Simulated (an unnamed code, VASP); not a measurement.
## InSe (InSe monolayer) in two plane-wave programs

Wanted: the spread between two codes on one cell, functional and k mesh.

Method: plane waves, with VASP 6.6.1 beside it; band structure at PBE with D3(BJ), spin-orbit coupling, in the unnamed code.

## Step 1: Set-up

The cell holds 4 atoms: 2 In and 2 Se. Its edges and angles: a = 4.038 Å, b = 4.038 Å, c = 22.000 Å, α = 90.0°, β = 90.0°, γ = 120.0°. Vacuum lies along c.

Coordinates:

```
In Se
1.0
     4.03772    0.00000    0.00000
    -2.01886    3.49677    0.00000
     0.00000    0.00000   22.00000
In Se
2 2
Direct
  0.33333 0.66667 0.43669
  0.33333 0.66667 0.56331
  0.66667 0.33333 0.37738
  0.66667 0.33333 0.62262
```

## Step 2: VASP: band structure, PBE with D3(BJ), spin-orbit coupling

Levels along a path test the potential and the projectors away from the mesh points.

Lines of VASP's logs that name or quote its potential files are left out.

Contents of INCAR:

```
SYSTEM = InSe
PREC = Normal
ENCUT = 350
EDIFF = 1E-06
NELM = 120
ISMEAR = 0
SIGMA = 0.03
LREAL = .FALSE.
ALGO = Fast
GGA = PE
IVDW = 12
LNONCOLLINEAR = .TRUE.
MAGMOM = 0 0 0 0 0 0 0 0 0 0 0 0
NBANDS = 30
GGA_COMPAT = .FALSE.
LASPH = .TRUE.
LSORBIT = .TRUE.
LWAVE = .FALSE.
LCHARG = .FALSE.
KPAR = 4
IDIPOL = 3
LDIPOL = .TRUE.
DIPOL = 0.5 0.5 0.5
```

Contents of POSCAR:

```
InSe
1.0
    4.0377204480      0.0000000000      0.0000000000
   -2.0188602240      3.4967684814      0.0000000000
    0.0000000000      0.0000000000     22.0000000000
In Se
2 2
Direct
    0.3333333333      0.6666666667      0.4366860628
    0.3333333333      0.6666666667      0.5633139372
    0.6666666667      0.3333333333      0.3773759262
    0.6666666667      0.3333333333      0.6226240738
```

Contents of KPOINTS:

```
Automatic mesh
0
Gamma
9 9 1
0 0 0
```

Contents of KPOINTS_OPT:

```
Line mode
14
Line-mode
Reciprocal
  0.00000000   0.00000000   0.00000000 GAMMA
  0.50000000   0.00000000   0.00000000 M

  0.50000000   0.00000000   0.00000000 M
  0.33333333   0.33333333   0.00000000 K

  0.33333333   0.33333333   0.00000000 K
  0.00000000   0.00000000   0.00000000 GAMMA
```

PAW data sets: In and Se (PBE family, release 64).

The run is started by

```sh
> mpirun -np 4 vasp_ncl
```

Numbers of over 12 decimals in the logs are rounded to 6 here.

The log of the run:

```text
[banner, memory and clock lines left out]
running    4 mpi-ranks, on    1 nodes
 distrk:  each k-point on    1 cores,    4 groups
 distr:  one band on    1 cores,    1 groups

 POSCAR found type information on POSCAR InSe
 POSCAR found :  2 types and       4 ions
 LDA part: xc-table for (Slater+PW92), standard interpolation
 POSCAR, INCAR and KPOINTS ok, starting setup
 FFT: planning ... GRIDC
 FFT: planning ... GRID_SOFT
 FFT: planning ... GRID
 WAVECAR not read
 entering main loop
       N       E                     dE             d eps       ncg     rms          rms(c)
DAV:   1     0.104796342343E+03    0.10480E+03   -0.43222E+03  1140   0.612E+02
DAV:   2     0.194480192562E+01   -0.10285E+03   -0.98229E+02  1630   0.134E+02
DAV:   3    -0.142052850803E+02   -0.16150E+02   -0.15963E+02  1448   0.572E+01
DAV:   4    -0.147704577423E+02   -0.56517E+00   -0.56355E+00  1418   0.131E+01
DAV:   5    -0.147828031086E+02   -0.12345E-01   -0.12342E-01  1500   0.184E+00    0.658E+00
RMM:   6    -0.143351786912E+02    0.44762E+00   -0.53706E-01  1213   0.291E+00    0.387E+00
RMM:   7    -0.142866125072E+02    0.48566E-01   -0.32584E-01  1257   0.237E+00    0.122E+00
RMM:   8    -0.142750225929E+02    0.11590E-01   -0.20496E-02  1302   0.830E-01    0.579E-01
RMM:   9    -0.142744604686E+02    0.56212E-03   -0.11682E-02  1344   0.529E-01    0.181E-01
RMM:  10    -0.142741834471E+02    0.27702E-03   -0.13437E-03  1397   0.213E-01    0.940E-02
RMM:  11    -0.142742500873E+02   -0.66640E-04   -0.41168E-04  1379   0.134E-01    0.252E-02
RMM:  12    -0.142742667801E+02   -0.16693E-04   -0.99693E-05  1517   0.564E-02    0.246E-02
RMM:  13    -0.142743108689E+02   -0.44089E-04   -0.74315E-05  1373   0.403E-02    0.911E-03
RMM:  14    -0.142743282859E+02   -0.17417E-04   -0.13520E-05  1494   0.177E-02    0.737E-03
RMM:  15    -0.142743920922E+02   -0.63806E-04   -0.63973E-06  1412   0.121E-02    0.449E-03
RMM:  16    -0.142744158572E+02   -0.23765E-04   -0.56832E-06  1332   0.790E-03    0.297E-03
RMM:  17    -0.142744352052E+02   -0.19348E-04   -0.22933E-06  1284   0.526E-03    0.228E-03
RMM:  18    -0.142744368819E+02   -0.16767E-05   -0.75210E-07  1194   0.287E-03    0.165E-03
RMM:  19    -0.142744412454E+02   -0.43635E-05   -0.10488E-07   847   0.151E-03    0.703E-04
RMM:  20    -0.142744525492E+02   -0.11304E-04   -0.48857E-07  1087   0.211E-03    0.460E-04
RMM:  21    -0.142744562646E+02   -0.37155E-05   -0.16925E-07   877   0.139E-03    0.746E-04
RMM:  22    -0.142744580786E+02   -0.18139E-05   -0.76587E-08   772   0.103E-03    0.290E-04
RMM:  23    -0.142744584255E+02   -0.34696E-06   -0.20532E-08   542   0.873E-04
   1 F= -.15156239E+02 E0= -.15156239E+02  d E =-.476197E-13  mag=    -0.0000     0.0000     0.0000
 Start KPOINTS_OPT (optional k-point list driver)
k-point batch [1-19\42]
       N       E                     dE             ncg
DAV:   1    -0.336299354056E+03   -0.52102E+04     1156
DAV:   2    -0.218937514675E+04   -0.18531E+04     1720
DAV:   3    -0.247844971413E+04   -0.28907E+03     1382
DAV:   4    -0.248855707994E+04   -0.10107E+02     1472
DAV:   5    -0.248881796616E+04   -0.26089E+00     1482
DAV:   6    -0.248882683631E+04   -0.88702E-02     1486
DAV:   7    -0.248882723259E+04   -0.39628E-03     1498
DAV:   8    -0.248882725252E+04   -0.19930E-04     1460
DAV:   9    -0.248882725368E+04   -0.11596E-05     1162
DAV:  10    -0.248882725376E+04   -0.81774E-07      922
[...]
k-point batch [39-42\42]
       N       E                     dE             ncg
DAV:   1     0.553493357988E+04   -0.12179E+03      248
DAV:   2     0.517477119078E+04   -0.36016E+03      366
DAV:   3     0.511143394186E+04   -0.63337E+02      304
DAV:   4     0.510954895250E+04   -0.18850E+01      320
DAV:   5     0.510948886535E+04   -0.60087E-01      292
DAV:   6     0.510948592018E+04   -0.29452E-02      376
DAV:   7     0.510948585633E+04   -0.63848E-04      306
DAV:   8     0.510948585416E+04   -0.21738E-05      312
DAV:   9     0.510948585400E+04   -0.15943E-06      234
```

OUTCAR, selected parts (step 2):

```text
ion  position               nearest neighbor table
   1  0.333  0.667  0.437-   3 2.67   3 2.67   3 2.67   2 2.79
   2  0.333  0.667  0.563-   4 2.67   4 2.67   4 2.67   1 2.79
   3  0.667  0.333  0.377-   1 2.67   1 2.67   1 2.67
   4  0.667  0.333  0.623-   2 2.67   2 2.67   2 2.67

  LATTYP: Found a hexagonal cell.
 ALAT       =     4.0377204480
 C/A-ratio  =     5.4486189134

 Subroutine GETGRP returns: Found 12 space group operations
 (whereof 12 operations were pure point group operations)

The static configuration has the point symmetry D_3h.

 Found     19 irreducible k-points:

   k-points           NKPTS =     19   k-points in BZ     NKDIM =     19   number of bands    NBANDS=     30

   dimension x,y,z NGX =    18 NGY =   18 NGZ =  108
   dimension x,y,z NGXF=    36 NGYF=   36 NGZF=  216

   ENCUT  =  350.0 eV  25.72 Ry    5.07 a.u.   6.16  6.16 33.56*2*pi/ulx,y,z

   NELECT =      18.0000    total number of electrons

 k-points in reciprocal lattice and weights: Automatic mesh
   0.00000000  0.00000000  0.00000000       0.012
   0.11111111  0.00000000  0.00000000       0.037
  -0.11111111 -0.00000000  0.00000000       0.037
   0.22222222  0.00000000  0.00000000       0.037
  -0.22222222  0.00000000  0.00000000       0.037
   0.33333333  0.00000000  0.00000000       0.037
  -0.33333333 -0.00000000  0.00000000       0.037
   0.44444444  0.00000000  0.00000000       0.037
  -0.44444444  0.00000000  0.00000000       0.037
[...]
-0.33333333 -0.22222222  0.00000000       0.074
   0.33333333  0.33333333  0.00000000       0.025

 dipolmoment           0.000000      0.000000     -0.000000 electrons x Angstroem

 average (electrostatic) potential at core
       1 -44.7347       2 -44.7347       3 -60.2381       4 -60.2381

 E-fermi :  -2.7562

 k-point     1 :       0.0000    0.0000    0.0000
  band No.  band energies     occupation
    ...
     14      -3.2258      1.00000
     15      -3.1542      1.00000
     16      -3.1542      1.00000
     17      -2.9340      1.00000
     18      -2.9340      1.00000
     19      -1.2937      0.00000
     20      -1.2937      0.00000
     21      -0.0862      0.00000
     22      -0.0862      0.00000
     23       1.9445      0.00000
    ...

 k-point     2 :       0.1111    0.0000    0.0000
  band No.  band energies     occupation
    ...
     14      -3.4965      1.00000
     15      -3.4191      1.00000
     16      -3.4191      1.00000
     17      -2.9034      1.00000
     18      -2.9034      1.00000
     19      -0.7316      0.00000
     20      -0.7316      0.00000
     21       0.4976      0.00000
     22       0.4976      0.00000
     23       1.4921      0.00000
    ...

 k-point     3 :      -0.1111   -0.0000    0.0000
  band No.  band energies     occupation
    ...
     14      -3.4965      1.00000
     15      -3.4191      1.00000
     16      -3.4191      1.00000
     17      -2.9034      1.00000
     18      -2.9034      1.00000
     19      -0.7316      0.00000
     20      -0.7316      0.00000
     21       0.4976      0.00000
     22       0.4976      0.00000
     23       1.4921      0.00000
    ...

 Edisp (eV)   -0.88178

  Total      -0.02738    -0.02738    -0.02312     0.00000     0.00000     0.00000
  in kB      -0.14120    -0.14120    -0.11924     0.00000     0.00000     0.00000
  external pressure =       -0.13 kB  Pullay stress =        0.00 kB

  energy-cutoff  :      350.00
  volume of cell :      310.62
      direct lattice vectors                 reciprocal lattice vectors
     4.037720448  0.000000000  0.000000000     0.247664496  0.142989163  0.000000000
    -2.018860224  3.496768481  0.000000000     0.000000000  0.285978327  0.000000000
     0.000000000  0.000000000 22.000000000     0.000000000  0.000000000  0.045454545

 POSITION                                       TOTAL-FORCE (eV/Angst)
 -----------------------------------------------------------------------------------
     -0.00000      2.33118      9.60709        -0.000000      0.000000      0.002414
     -0.00000      2.33118     12.39291        -0.000000     -0.000000     -0.002414
      2.01886      1.16559      8.30227        -0.000000     -0.000000      0.000045
      2.01886      1.16559     13.69773         0.000000     -0.000000     -0.000045
 -----------------------------------------------------------------------------------
    total drift:                                0.000002     -0.000001      0.000000

  FREE ENERGIE OF THE ION-ELECTRON SYSTEM (eV)
  ---------------------------------------------------
  free  energy   TOTEN  =       -15.1562394896 eV

  energy  without entropy=      -15.1562394896  energy(sigma->0) =      -15.15623949

 vacuum level on the upper side and lower side of the slab         2.998         2.998

 Spin-Orbit-Coupling matrix elements
 Ion:    1  E_soc:     -0.0324171
 Ion:    2  E_soc:     -0.0324171
 Ion:    3  E_soc:     -0.0416530
 Ion:    4  E_soc:     -0.0416530

[... 3 further parts left out ...]
```

The data set In keeps the semicore shell frozen, which is cheaper and a little less accurate.

(Continued in part 2 of 2.)

[Lines on the potential files, build, host, timing and source positions are cut from VASP's logs without a mark.]

[Logs are printed without paths, hosts, clocks, repeated set-up lines and the standing remarks that a program may print on its own settings, such as how far it seeks lower states.]

[Hosts, paths, dates, database ids (printed as entryN), source tags and the programs' standing remarks are cut or masked in the printed files.]
